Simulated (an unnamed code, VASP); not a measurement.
# PtS2: VASP beside the unnamed code, part 2 of 2

Wanted: the spread between two codes on one cell, functional and k mesh. Of the first pair: The structure shown is the start of the unnamed-code relaxation below; VASP solves that cell, so the two are compared at the walk's first step.

VASP 6.6.1 and the unnamed code.

So far. Step 6 (VASP: single point, PBEsol, relaxed cell, pair 2): The run ends at a pressure of -0.05 GPa, with forces up to 0.018 eV/Å.

## 8. The unnamed code: relaxation, PBEsol

Level of this step: the unnamed code beside VASP: Kohn-Sham DFT, plane waves, PBEsol (unnamed code).

This run makes the geometry at which the two programs are then compared.

The structure compared here is the end of the unnamed-code relaxation.

The input, input.yaml:

```yaml
crystal:
  lattice:
    - [3.53664299, 0.0, 0.0]
    - [-1.768321495, 3.0628226735, 0.0]
    - [0.0, 0.0, 29.504]
  atoms:
    - { symbol: Pt, position: [0.0, 0.0, 0.3389370933] }
    - { symbol: S, position: [0.3333333333, 0.6666666667, 0.3801328872] }
    - { symbol: S, position: [0.6666666667, 0.3333333333, 0.2977412993] }
  periodic: [true, true, false]
kpoints:
  mp_grid: { grid: [9, 9, 1] }
hamiltonian:
  xc: pbesol
  pseudopotentials: { kind: paw, paw: { folder: soft_1 }, xc_functional: pbe }
scf:
  occupations: { method: gaussian, width: 0.02 }
output:
  forces: true
  stress: true
  eigenvalues: true
  write_density: true
  write_potential: true
  elf: true
  volumetric_format: npy
relax:
  adjacent_minimum: "off"
  f_tol: 0.005
  max_steps: 80
  cell: { stress_2d_tol: 0.02 }
```

Command:

```
$ dft run input.yaml --threads 4 --pin off --max-ram 16384MiB --backend cpu --events-out ev --progress --plain --runs-dir out
```

Numbers of over 12 decimals in the logs are rounded to 6 here.

What it wrote:

```text
[...]
Crystal: 3 atoms, lattice volume = 319.591 Å³
Basis set: ecut = 420 eV, 6165 PW (Γ), exchange–correlation on 48×48×400 points (8 copies of the dense FFT grid, shifted against one another)
Bands: 19, of which v1, the nominal top of the filled ones, is band 15 counted from 1 (14 counted from 0)
Symmetry: 12 space group operations
[...]
k-points: 12 of 81
[...]
k-point 11: bands = [... 11 lower, -8.9467, -8.7062, -7.0909, -7.0909, -4.1727, -4.1727, 0.6037, 2.6426]
--- Relaxed structure (2 steps of the walk, 2 accepted, 1 SCFs on fresh bases) ---
[...]
cell:  # Å, volume = 319.4331 Å³
    - [3.535772, 0.0, 0]
    - [-1.767886, 3.062068, 0]
    - [0, 0, 29.504]
  atoms:
    - { symbol: Pt, position: [0, 0, 0.338937] }
    - { symbol: S, position: [0.333333, 0.666667, 0.380190] }
    - { symbol: S, position: [0.666667, 0.333333, 0.297684] }
[key lines of the parts left out:]
SCF converged after 7 iterations
Free energy (F): -14156.381813 eV
Fermi energy:    -5.479521 eV
P = ½ c Tr σ = -0.0101 N/m
```

The job ended after 5 s (4 threads of Arm Neoverse V2, shared host; peak memory 0.59 GiB).

## 9. VASP: single point, PBEsol, relaxed cell, pair 3

The same cell, functional, mesh and smearing now go to VASP, with its own data sets.

The input, INCAR:

```
SYSTEM = PtS2
PREC = Accurate
ENCUT = 400
EDIFF = 1E-06
NELM = 120
ISMEAR = 0
SIGMA = 0.02
LREAL = .FALSE.
ALGO = Normal
GGA = PS
NBANDS = 17
LASPH = .TRUE.
LORBIT = 11
LWAVE = .FALSE.
LCHARG = .FALSE.
ISIF = 2
LDIPOL = .TRUE.
IDIPOL = 3
DIPOL = 0.5 0.5 0.339
LVHAR = .TRUE.
GGA_COMPAT = .FALSE.
EFERMI = MIDGAP
NELMDL = -8
KPAR = 2
```

The input, POSCAR:

```
PtS2
1.0
    3.5357715393      0.0000000000      0.0000000000
   -1.7678857697      3.0620679750      0.0000000000
    0.0000000000      0.0000000000     29.5040000000
Pt S
1 2
Direct
    0.0000000000      0.0000000000      0.3389370933
    0.3333333333      0.6666666667      0.3801902730
    0.6666666667      0.3333333333      0.2976839137
```

The input, KPOINTS:

```
Automatic mesh
0
Gamma
9 9 1
0 0 0
```

PAW data sets: Pt and S (PBE family, release 64).

Command:

```
$ mpirun -np 2 vasp_std
```

What it wrote:

```text
[... set-up lines as in an earlier step ...]
 entering main loop
       N       E                     dE             d eps       ncg     rms          rms(c)
DAV:   1     0.166136038264E+03    0.16614E+03   -0.61764E+03   408   0.743E+02
DAV:   2     0.652506541087E+00   -0.16548E+03   -0.15667E+03   675   0.157E+02
DAV:   3    -0.180104750980E+02   -0.18663E+02   -0.18573E+02   530   0.686E+01
DAV:   4    -0.183159210424E+02   -0.30545E+00   -0.30503E+00   558   0.107E+01
[...]
DAV:  27    -0.169386469805E+02   -0.17948E-05   -0.80289E-07   435   0.559E-03    0.129E-02
DAV:  28    -0.169386481477E+02   -0.11672E-05   -0.10337E-07   430   0.170E-03    0.810E-03
DAV:  29    -0.169386485290E+02   -0.38130E-06   -0.56195E-08   456   0.137E-03
   1 F= -.16938649E+02 E0= -.16938649E+02  d E =0.000000E+00
```

Parts of OUTCAR (step 9):

```text
  Total       -0.1241938     -0.1241938     -0.0824731      0.0000000      0.0000000     -0.0000000
  in kB       -0.6229174     -0.6229174     -0.4136597      0.0000000      0.0000000     -0.0000000
  external PRESSURE =      -0.5531648 kB  Pullay stress =       0.0000000 kB

 POSITION                                       TOTAL-FORCE (eV/Angst)
 -----------------------------------------------------------------------------------
      0.00000      0.00000     10.00000        -0.000000      0.000000      0.000000
     -0.00000      2.04138     11.21713        -0.000000      0.000000     -0.025565
      1.76789      1.02069      8.78287         0.000000     -0.000000      0.025565
 -----------------------------------------------------------------------------------
    total drift:                               -0.000000      0.000000      0.000009

  FREE ENERGIE OF THE ION-ELECTRON SYSTEM (eV)
  ---------------------------------------------------
  free  energy   TOTEN  =       -16.9386485290 eV

  energy  without entropy=      -16.9386485290  energy(sigma->0) =      -16.93864853

[... 3 further parts left out ...]
[key lines of the parts left out:]
E-fermi :  -3.3687
```

The run ends at a pressure of -0.06 GPa, with forces up to 0.026 eV/Å.

## 10. Comparison

What differs besides the data sets and the points named for the pairs above, as far as they apply: the data sets hold 30 valence electrons in the unnamed code (on its PAW soft_1 files) and 22 in VASP; the cutoff is 420 eV in the unnamed code and 400 eV in VASP. Total energies have different zeros and are not compared.

The two programs side by side:

```tsv
quantity	unnamed code	VASP	difference
gap on the k mesh (eV)	1.822	1.828	-0.007
```

The largest component of a force difference here is 21 meV/Å. A gap on the mesh is an upper bound, since the band edges may lie between its points; neither run holds spin-orbit coupling, which can move the band edges of a compound of Pt. Where the cell holds vacuum, a pressure given here is an average over it and none of the material.

## 11. Outcome

```json
{
 "r.m.s. force difference (single point, PBEsol, start cell, pair 1)": "0.80 % of the r.m.s. force",
 "difference in gap on the k mesh (single point, PBEsol, relaxed cell, pair 2)": "-0.0050 eV",
 "r.m.s. force difference (single point, PBEsol, relaxed cell, pair 2)": "10 meV/Å",
 "difference in gap on the k mesh (single point, PBEsol, relaxed cell, pair 3)": "-0.0066 eV",
 "r.m.s. force difference (single point, PBEsol, relaxed cell, pair 3)": "10 meV/Å"
}
```

The r.m.s. force difference is 10 meV/Å (single point, PBEsol, relaxed cell, pair 3), within the 12 meV/Å picked in this series as the mark of a large difference. The data sets hold unlike numbers of valence electrons (30 in the unnamed code and 22 in VASP), so part of the differences may come from the potentials. 2 further pairs of this series are not shown here. How closely two codes agree says nothing of how well the functional describes the real material.

[Lines on the potential files, build, host, timing and source positions are cut from VASP's logs without a mark.]

[Logs are printed without paths, hosts, clocks, repeated set-up lines and the standing remarks that a program may print on its own settings, such as how far it seeks lower states.]

[Hosts, paths, dates, database ids (printed as entryN), source tags and the programs' standing remarks are cut or masked in the printed files.]

[VASP runs that did not converge can be left out without a line of their own.]
